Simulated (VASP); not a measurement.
Calculation: PBEsol GGA, VASP's PBE PAW potentials (set 64) (plane waves; VASP 6.6.1).

VASP input:

INCAR:
```
GGA=PS
PREC=Accurate
LMAXMIX=4
LORBIT=11   ! lm-projected
SYSTEM=SrTe
SIGMA=0.05   ! width (eV)
ENCUT=400   ! plane-wave cut-off (eV)
NELM=100
ALGO=Normal   ! blocked Davidson
LREAL=.FALSE.   ! projection in real space or not
EDIFF=1E-7   ! SCF stop (eV)
ISMEAR=0
LWAVE=.FALSE.
ICHARG=11
LASPH=.TRUE.
LCHARG=.FALSE.
```

**KPOINTS**
```
k-points along high-symmetry lines
15
Line-mode
Reciprocal
  0.000000   0.000000   0.000000 ! GAMMA
  0.500000   0.000000   0.500000 ! X

  0.500000   0.000000   0.500000 ! X
  0.625000   0.250000   0.625000 ! U

  0.375000   0.375000   0.750000 ! K
  0.000000   0.000000   0.000000 ! GAMMA

  0.000000   0.000000   0.000000 ! GAMMA
  0.500000   0.500000   0.500000 ! L

  0.500000   0.500000   0.500000 ! L
  0.500000   0.250000   0.750000 ! W

  0.500000   0.250000   0.750000 ! W
  0.500000   0.000000   0.500000 ! X
```

### POSCAR
```
SrTe
1
    0.0000000000     3.3072879435     3.3072879435
    3.3072879435     0.0000000000     3.3072879435
    3.3072879435     3.3072879435     0.0000000000
Sr Te
1 1
Direct
  0.0000000000   0.0000000000   0.0000000000
  0.5000000000   0.5000000000   0.5000000000
```

POTCAR, in this order: Sr_sv Te (PBE.64 set). Program: vasp_std. Read from the step before: CHGCAR.

What VASP printed:

**OUTCAR**
```
 ion  position               nearest neighbor table
   1  0.000  0.000  0.000-   2 3.31   2 3.31   2 3.31   2 3.31   2 3.31   2 3.31
   2  0.500  0.500  0.500-   1 3.31   1 3.31   1 3.31   1 3.31   1 3.31   1 3.31
  LATTYP: Found a face centered cubic cell.
 ALAT       =     6.6145758870
 Subroutine PRICEL returns:
 Original cell was already a primitive cell.
 Subroutine GETGRP returns: Found 48 space group operations
The static configuration has the point symmetry O_h .
The dynamic configuration has the point symmetry O_h .
 Subroutine INISYM returns: Found 48 space group operations
   k-points           NKPTS =     90   k-points in BZ     NKDIM =     90   number of bands    NBANDS=     12
   number of dos      NEDOS =    301   number of ions     NIONS =      2
   total plane-waves  NPLWV =  32768
   dimension x,y,z NGX =    32 NGY =   32 NGZ =   32
   dimension x,y,z NGXF=    64 NGYF=   64 NGZF=   64
   ions per type =               1   1
   PREC   = accura    normal or accurate (medium, high low for compatibility)
   ISTART =      0    job   : 0-new  1-cont  2-samecut
   ICHARG =     11    charge: 1-file 2-atom 10-const
   ISPIN  =      1    spin polarized calculation?
   LNONCOLLINEAR =      F non collinear calculations
   LSORBIT =      F    spin-orbit coupling
   INIWAV =      1    electr: 0-lowe 1-rand  2-diag
   ENCUT  =  400.0 eV  29.40 Ry    5.42 a.u.   7.63  7.63  7.63*2*pi/ulx,y,z
   NELM   =    100;   NELMIN=  2; NELMDL= -5     # of ELM steps
   EDIFF  = 0.1E-06   stopping-criterion for ELM
   LREAL  =      F    real-space projection
   NLSPLINE    = F    spline interpolate recip. space projectors
   LMAXMIX     =    4 max onsite mixed and CHGCAR
   VOSKOWN=      0    Vosko Wilk Nusair interpolation
   EDIFFG = 0.1E-05   stopping-criterion for IOM
   NSW    =      0    number of steps for IOM
   NBLOCK =      1;   KBLOCK =      1    inner block; outer block
   IBRION =     -1    ionic relax: 0-MD 1-quasi-New 2-CG
   NFREE  =      0    steps in history (QN), initial steepest desc. (CG)
   ISIF   =      2    stress and relaxation
   ISYM   =      2    0-nonsym 1-usesym 2-fastsym
   TEIN   =    0.0    initial temperature
   TEBEG  =    0.0;   TEEND  =   0.0 temperature during run
   SMASS  =  -3.00    Nose mass-parameter (am)
   PSTRESS=    0.0 pullay stress
   NELECT =      16.0000    total number of electrons
   EFERMI =   0.00;   METHOD = LEGACY
   ISMEAR =     0;   SIGMA  =   0.05  broadening in eV -4-tet -1-fermi 0-gaus
   IALGO  =     38    algorithm
   LDIAG  =      T    sub-space diagonalisation (order eigenvalues)
   IMIX   =      4    mixing-type and parameters
     AMIX     =   0.40;   BMIX     =  1.00
     AMIX_MAG =   1.60;   BMIX_MAG =  1.00
     AMIN     =   0.10
   GGA     = PS    functional components
   VOSKOWN =     0    Vosko Wilk Nusair interpolation
   LHFCALC =     F    Hartree Fock is set to
   LHFONE  =     F    Hartree Fock one center treatment
   AEXX    =    0.0000 exact exchange contribution
   IVDW    =     0    specifies the selected vdW correction
   LEPSILON=     F    determine dielectric tensor
   LRPA    =     F    only Hartree local field effects (RPA)
  energy-cutoff  :      400.00
  volume of cell :       72.35
      direct lattice vectors                 reciprocal lattice vectors
     0.000000000  3.307287943  3.307287943    -0.151181273  0.151181273  0.151181273
     3.307287943  0.000000000  3.307287943     0.151181273 -0.151181273  0.151181273
     3.307287943  3.307287943  0.000000000     0.151181273  0.151181273 -0.151181273
 k-point     1 :   0.0000 0.0000 0.0000  plane waves:    1363
 k-point     2 :   0.0357 0.0000 0.0357  plane waves:    1331
 k-point     3 :   0.0714 0.0000 0.0714  plane waves:    1315
 k-point     4 :   0.1071 0.0000 0.1071  plane waves:    1323
 k-point     5 :   0.1429 0.0000 0.1429  plane waves:    1315
 k-point     6 :   0.1786 0.0000 0.1786  plane waves:    1319
 k-point     7 :   0.2143 0.0000 0.2143  plane waves:    1315
 k-point     8 :   0.2500 0.0000 0.2500  plane waves:    1331
 k-point     9 :   0.2857 0.0000 0.2857  plane waves:    1323
 k-point    10 :   0.3214 0.0000 0.3214  plane waves:    1303
...
```

OSZICAR:
```
       N       E                     dE             d eps       ncg     rms          rms(c)
DAV:   1     0.591507322518E+02    0.59151E+02   -0.60978E+03  2160   0.943E+02
DAV:   2    -0.383493695439E+01   -0.62986E+02   -0.58820E+02  2604   0.183E+02
DAV:   3    -0.749191890682E+01   -0.36570E+01   -0.35940E+01  3136   0.392E+01
DAV:   4    -0.763385267806E+01   -0.14193E+00   -0.14163E+00  3144   0.745E+00
DAV:   5    -0.763597593903E+01   -0.21233E-02   -0.21231E-02  2952   0.916E-01
DAV:   6    -0.763601755239E+01   -0.41613E-04   -0.41613E-04  2988   0.110E-01
DAV:   7    -0.763601812475E+01   -0.57236E-06   -0.57233E-06  3088   0.134E-02
DAV:   8    -0.763601813318E+01   -0.84233E-08   -0.84619E-08  2192   0.160E-03
   1 F= -.76360181E+01 E0= -.76360181E+01  d E =-.220226E-21
```

**OUTCAR**
```
 val. band max:        2.8881461949   @ k =   0.0000   0.0000   0.0000

 cond. band min:       4.4388869181   @ k =   0.5000   0.0000   0.5000



 k-point     1 :       0.0000    0.0000    0.0000
  band No.  band energies     occupation
      1     -31.6374      2.00000
      2     -13.6536      2.00000
      3     -13.6536      2.00000
      4     -13.6536      2.00000
      5      -7.1966      2.00000
      6       2.8881      2.00000
      7       2.8881      2.00000
      8       2.8881      2.00000
      9       5.6813      0.00000
     10       6.0764      0.00000
     11       6.0764      0.00000
     12       6.0764      0.00000

 k-point     2 :       0.0357    0.0000    0.0357
  band No.  band energies     occupation
      1     -31.6373      2.00000
      2     -13.6553      2.00000
      3     -13.6540      2.00000
      4     -13.6540      2.00000
      5      -7.1863      2.00000
      6       2.7721      2.00000
      7       2.8677      2.00000
      8       2.8677      2.00000
      9       5.7705      0.00000
     10       6.0412      0.00000
     11       6.1275      0.00000
     12       6.1275      0.00000

 k-point     3 :       0.0714    0.0000    0.0714
  band No.  band energies     occupation
      1     -31.6371      2.00000
      2     -13.6605      2.00000
      3     -13.6554      2.00000
      4     -13.6554      2.00000
      5      -7.1562      2.00000
      6       2.4839      2.00000
      7       2.8109      2.00000
      8       2.8109      2.00000
      9       5.9423      0.00000
     10       5.9568      0.00000
     11       6.2755      0.00000
     12       6.2755      0.00000

 k-point     4 :       0.1071    0.0000    0.1071
  band No.  band energies     occupation
      1     -31.6367      2.00000
      2     -13.6687      2.00000
      3     -13.6577      2.00000
      4     -13.6577      2.00000
      5      -7.1094      2.00000
      6       2.1251      2.00000
      7       2.7288      2.00000
...
```

The density is held fixed in this step, so its total energy and stress have no physical meaning. Unless said otherwise, spin-orbit coupling is left out, though it shifts the bands of the heavy elements here.

The compound is SrTe in the rock salt structure. It was relaxed first.
